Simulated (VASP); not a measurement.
# LaAs (Pm-3m) in VASP: a series of runs

One crystal, LaAs, is run at these levels: PBEsol; tasks: single point.

Program: VASP 6.6.1. These are calculated values, not measurements. Logs are shortened: lines on timing, memory, paths and dates and some standing lists are left out, and cuts for length are marked.

### 1 Starting point

The structure is cubic, space group Pm-3m (No. 221). Conventional cell: a = 3.685 Å, b = 3.685 Å, c = 3.685 Å, α = 90.00°, β = 90.00°, γ = 90.00°. La (site symmetry m-3m) has 8 As at 3.19 Å as nearest neighbours. Around As (site symmetry m-3m) lie 8 La at 3.19 Å.

The cell comes from a database or a generator and needn't be the stable form of this composition.

### 2 Single point, PBEsol

INCAR reads:

```
SYSTEM = LaAs
ALGO     = Normal         ! electronic algorithm
EDIFF    = 1E-7           ! SCF threshold, eV
ENCUT    = 520            ! plane-wave cutoff, eV
GGA      = PS             ! functional
ISIF     = 2              ! what is computed and relaxed
ISMEAR   = 0              ! smearing method
LASPH    = .True.         ! aspherical terms in the spheres
LCHARG   = .False.        ! write CHGCAR
LREAL    = .False.        ! projectors in reciprocal space
LWAVE    = .False.        ! write WAVECAR
NBANDS   = 15             ! bands
NELM     = 80             ! most SCF steps
PREC     = Accurate       ! precision mode
SIGMA    = 0.05           ! smearing width, eV
```

KPOINTS reads:

```
k-points
0
Gamma
  8 8 8
  0 0 0
```

POSCAR reads:

```
LaAs
1.0
    3.6847138099      0.0000000000      0.0000000000
    0.0000000000      3.6847138099      0.0000000000
    0.0000000000      0.0000000000      3.6847138099
La As
1 1
Direct
    0.0000000000      0.0000000000      0.0000000000
    0.5000000000      0.5000000000      0.5000000000
```

Potentials or basis: VASP PAW PBE potentials, release 64 (La, As).

On the command line:

```sh
> cat potpaw_PBE.64/La/POTCAR potpaw_PBE.64/As/POTCAR > POTCAR
> mpirun -np 1 vasp_std > vasp.out
```

OUTCAR:

```text
SYSTEM = LaAs
   EDIFF = 1E-7
   ENCUT = 520
   GGA = PS
   ISIF = 2
   ISMEAR = 0
   LASPH = .True.
   LREAL = .False.
   NELM = 80
   PREC = Accurate

 ion  position               nearest neighbor table
   1  0.000  0.000  0.000-   2 3.19   2 3.19   2 3.19   2 3.19   2 3.19   2 3.19   2 3.19   2 3.19

   2  0.500  0.500  0.500-   1 3.19   1 3.19   1 3.19   1 3.19   1 3.19   1 3.19   1 3.19   1 3.19

  LATTYP: Found a simple cubic cell.
 ALAT       =     3.6847138099

  Lattice vectors:

 A1 = (   3.6847138099,   0.0000000000,   0.0000000000)
 A2 = (   0.0000000000,   3.6847138099,   0.0000000000)
 A3 = (   0.0000000000,   0.0000000000,   3.6847138099)

Analysis of symmetry for initial positions (statically):
=====================================================================
 Subroutine PRICEL returns:
 Original cell was already a primitive cell.

 Routine SETGRP: Setting up the symmetry group for a
 simple cubic supercell.

 Subroutine GETGRP returns: Found 48 space group operations
 (whereof 48 operations were pure point group operations)
 out of a pool of 48 trial point group operations.

The static configuration has the point symmetry O_h .

Analysis of symmetry for dynamics (positions and initial velocities):
=====================================================================
 Subroutine PRICEL returns:
 Original cell was already a primitive cell.

 Routine SETGRP: Setting up the symmetry group for a
 simple cubic supercell.

 Subroutine GETGRP returns: Found 48 space group operations
 (whereof 48 operations were pure point group operations)
 out of a pool of 48 trial point group operations.

The dynamic configuration has the point symmetry O_h .

 Subroutine INISYM returns: Found 48 space group operations
 (whereof 48 operations are pure point group operations),
 and found     1 'primitive' translations

----------------------------------------------------------------------------------------

                                     Primitive cell

  volume of cell :      50.0278

  direct lattice vectors                    reciprocal lattice vectors
     3.684713810  0.000000000  0.000000000     0.271391498  0.000000000  0.000000000
     0.000000000  3.684713810  0.000000000     0.000000000  0.271391498  0.000000000
     0.000000000  0.000000000  3.684713810     0.000000000  0.000000000  0.271391498

  length of vectors
     3.684713810  3.684713810  3.684713810     0.271391498  0.271391498  0.271391498

  position of ions in fractional coordinates (direct lattice)
     0.000000000  0.000000000  0.000000000
     0.500000000  0.500000000  0.500000000

  ion indices of the primitive-cell ions
   primitive index   ion index
                 1           1
                 2           2

----------------------------------------------------------------------------------------

 KPOINTS: k-points

Automatic generation of k-mesh.
 Grid dimensions read from file:
 generate k-points for:    8    8    8

 Generating k-lattice:

  Cartesian coordinates                     Fractional coordinates (reciprocal lattice)
     0.033923937  0.000000000  0.000000000     0.125000000  0.000000000  0.000000000
     0.000000000  0.033923937  0.000000000     0.000000000  0.125000000  0.000000000
     0.000000000  0.000000000  0.033923937     0.000000000  0.000000000  0.125000000

  Length of vectors
     0.033923937  0.033923937  0.033923937

  Shift w.r.t. Gamma in fractional coordinates (k-lattice)
     0.000000000  0.000000000  0.000000000

 Subroutine IBZKPT returns following result:
 ===========================================

 Found     35 irreducible k-points:

 Following reciprocal coordinates:
            Coordinates               Weight
  0.000000  0.000000  0.000000      1.000000
  0.125000  0.000000  0.000000      6.000000
  0.250000  0.000000  0.000000      6.000000
  0.375000  0.000000  0.000000      6.000000
  0.500000  0.000000  0.000000      3.000000
  0.125000  0.125000  0.000000     12.000000
[... 16 lines left out ...]
  0.375000  0.375000  0.125000     24.000000
  0.500000  0.375000  0.125000     24.000000
 [... further k-points ...]
   k-points           NKPTS =     35   k-points in BZ     NKDIM =     35   number of bands    NBANDS=     15
   number of dos      NEDOS =    301   number of ions     NIONS =      2
   total plane-waves  NPLWV =  21952
   dimension x,y,z NGX =    28 NGY =   28 NGZ =   28
   dimension x,y,z NGXF=    56 NGYF=   56 NGZF=   56
   ions per type =               1   1
   NGX,Y,Z   is equivalent  to a cutoff of  12.63, 12.63, 12.63 a.u.
   NGXF,Y,Z  is equivalent  to a cutoff of  25.27, 25.27, 25.27 a.u.
 SYSTEM =  LaAs
   PREC   = accura    normal or accurate (medium, high low for compatibility)
   ISTART =      0    job   : 0-new  1-cont  2-samecut
   ICHARG =      2    charge: 1-file 2-atom 10-const
   ISPIN  =      1    spin polarized calculation?
   LNONCOLLINEAR =      F non collinear calculations
   LSORBIT =      F    spin-orbit coupling
   LASPH  =      T    aspherical Exc in radial PAW
   ENCUT  =  520.0 eV  38.22 Ry    6.18 a.u.   6.85  6.85  6.85*2*pi/ulx,y,z
   NELM   =     80;   NELMIN=  2; NELMDL= -5     # of ELM steps
   EDIFF  = 0.1E-06   stopping-criterion for ELM
   LREAL  =      F    real-space projection
   EDIFFG = 0.1E-05   stopping-criterion for IOM
   NSW    =      0    number of steps for IOM
   IBRION =     -1    ionic relax: 0-MD 1-quasi-New 2-CG
   NFREE  =      0    steps in history (QN), initial steepest desc. (CG)
   ISIF   =      2    stress and relaxation
   ISYM   =      2    0-nonsym 1-usesym 2-fastsym
   POTIM  = 0.5000    time-step for ionic-motion
   TEBEG  =    0.0;   TEEND  =   0.0 temperature during run
   PSTRESS=    0.0 pullay stress
   NELECT =      16.0000    total number of electrons
   NUPDOWN=      -1.0000    fix difference up-down
   EMIN   =  10.00;   EMAX   =-10.00  energy-range for DOS
   EFERMI =   0.00;   METHOD = LEGACY
   ISMEAR =     0;   SIGMA  =   0.05  broadening in eV -4-tet -1-fermi 0-gaus
   EFERMI_NEDOS =   21; number of points for ismear=-14 and -15
   IALGO  =     38    algorithm
   IMIX   =      4    mixing-type and parameters
     AMIX     =   0.40;   BMIX     =  1.00
     AMIX_MAG =   1.60;   BMIX_MAG =  1.00
  volume/ion in A,a.u.               =      25.01       168.80
  Fermi-wavevector in a.u.,A,eV,Ry     =   1.119552  2.115647 17.053507  1.253397
  Thomas-Fermi vector in A             =   2.256192
   LORBIT       =      0    0 simple, 1 ext, 2 COOP (PROOUT), +10 PAW based schemes
   GGA     = PS    functional components
   LHFCALC =     F    Hartree Fock is set to
   AEXX    =    0.0000 exact exchange contribution
   IVDW    =     0    specifies the selected vdW correction
   LEPSILON=     F    determine dielectric tensor
   LRPA    =     F    only Hartree local field effects (RPA)
 non-spin polarized calculation
 Gauss-broadening in eV      SIGMA  =   0.05
  energy-cutoff  :      520.00
  volume of cell :       50.03
 maximum number of plane-waves:      1376
 NGX is ok and might be reduce to    28
   NGX = 13   NGY = 13   NGZ = 13

 number of electron      15.9999999 magnetization

 Free energy of the ion-electron system (eV)
  ---------------------------------------------------
  ext. energy  EPLUGINS =         0.00000000
  ---------------------------------------------------
  free energy    TOTEN  =       -12.90182993 eV

  energy without entropy =      -12.90072984  energy(sigma->0) =      -12.90127989

 E-fermi :   8.0078     XC(G=0): -10.5376

 val. band max:        7.9821318533   @ k =   0.3750   0.3750   0.0000
 cond. band min:       8.0790445064   @ k =   0.5000   0.0000   0.0000
 fundamental gap:      0.0969126531
 Fermi energy:         8.0078450982

 k-point     1 :       0.0000    0.0000    0.0000
  band No.  band energies     occupation
      1     -24.5806      2.00000
      2      -7.9315      2.00000
      3      -7.9315      2.00000
      4      -7.9315      2.00000
      5      -2.8092      2.00000
      6       7.1197      2.00000
      7       7.1197      2.00000
      8       8.2603      0.00000
      9       8.2603      0.00000
     10       8.2603      0.00000
     11      10.2915      0.00000
     12      10.2915      0.00000
     13      10.2915      0.00000
     14      10.5946      0.00000
     15      11.2298      0.00000

 k-point     2 :       0.1250    0.0000    0.0000
  band No.  band energies     occupation
      1     -24.5678      2.00000
      2      -8.1277      2.00000
      3      -7.9144      2.00000
      4      -7.9144      2.00000
      5      -2.5876      2.00000
      6       6.6657      2.00000
      7       7.2226      2.00000
      8       8.0854      0.02823
      9       8.0854      0.02823
     10       8.3669      0.00000
     11      10.2402      0.00000
     12      10.2876      0.00000
     13      10.2876      0.00000
     14      10.5715      0.00000
     15      11.0071      0.00000

 k-point     3 :       0.2500    0.0000    0.0000
  band No.  band energies     occupation
      1     -24.5364      2.00000
      2      -8.5531      2.00000
      3      -7.8727      2.00000
      4      -7.8727      2.00000
      5      -2.0564      2.00000
      6       5.3822      2.00000
      7       7.5071      2.00000
      8       7.6656      2.00000
      9       7.6656      2.00000
     10       9.2546      0.00000
     11      10.0811      0.00000
     12      10.2874      0.00000
     13      10.2874      0.00000
     14      10.5207      0.00000
     15      10.7911      0.00000
[... 343 lines left out ...]
 k-point    23 :       0.3750    0.3750    0.1250
  band No.  band energies     occupation
      1     -24.4210      2.00000
      2      -8.6752      2.00000
      3      -8.6152      2.00000
      4      -7.8873      2.00000
      5      -1.6202      2.00000
      6       5.2482      2.00000
      7       5.8266      2.00000
      8       7.3897      2.00000
      9       8.9245      0.00000
     10      10.0904      0.00000
     11      10.1241      0.00000
     12      10.4179      0.00000
     13      10.4641      0.00000
     14      10.5949      0.00000
     15      10.7030      0.00000

 k-point    24 :       0.5000    0.3750    0.1250
  band No.  band energies     occupation
      1     -24.4086      2.00000
      2      -8.7722      2.00000
      3      -8.6007      2.00000
      4      -7.8703      2.00000
      5      -1.6593      2.00000
      6       5.4070      2.00000
      7       5.6401      2.00000
      8       7.5492      2.00000
      9       8.6544      0.00000
     10      10.1217      0.00000
     11      10.2255      0.00000
     12      10.4483      0.00000
     13      10.5003      0.00000
     14      10.6611      0.00000
     15      10.7393      0.00000

 [... further k-points ...]

------------------------ aborting loop because EDIFF is reached ----------------------------------------

  FORCE on cell =-STRESS in cart. coord.  units (eV):
  Direction    XX          YY          ZZ          XY          YZ          ZX
  --------------------------------------------------------------------------------------
  -------------------------------------------------------------------------------------
  Total        0.0227455      0.0227455      0.0227455     -0.0000000     -0.0000000      0.0000000
  in kB        0.7284423      0.7284423      0.7284423     -0.0000000     -0.0000000      0.0000000
  external PRESSURE =       0.7284423 kB  Pullay stress =       0.0000000 kB

 VOLUME and BASIS-vectors are now :
 -----------------------------------------------------------------------------
  energy-cutoff  :      520.00
  volume of cell :       50.03
      direct lattice vectors                 reciprocal lattice vectors
     3.684713810  0.000000000  0.000000000     0.271391498  0.000000000  0.000000000
     0.000000000  3.684713810  0.000000000     0.000000000  0.271391498  0.000000000
     0.000000000  0.000000000  3.684713810     0.000000000  0.000000000  0.271391498

 POSITION                                       TOTAL-FORCE (eV/Angst)
 -----------------------------------------------------------------------------------
      0.00000      0.00000      0.00000         0.000000      0.000000      0.000000
      1.84236      1.84236      1.84236         0.000000      0.000000      0.000000
 -----------------------------------------------------------------------------------
    total drift:                                0.000000      0.000000      0.000000

  FREE ENERGIE OF THE ION-ELECTRON SYSTEM (eV)
  ---------------------------------------------------
  free  energy   TOTEN  =       -12.9018299285 eV

  energy  without entropy=      -12.9007298424  energy(sigma->0) =      -12.90127989
```

Run time: 26 s. Hardware: 1 thread of Intel Xeon 6975P-C (Granite Rapids), shared host; peak memory 0.18 GiB.

Results:

| Quantity | Value |
| --- | --- |
| Free energy | -12.9018 eV |
| Pressure | 0.1 GPa |
| Band gap on the k mesh | none (metal or under the smearing width) |

Caveat: the PAW data sets were made with another functional, which shifts forces and pressure a little. Spin-orbit coupling is left out, which matters for the levels of La.

[end of part 1 of 2]
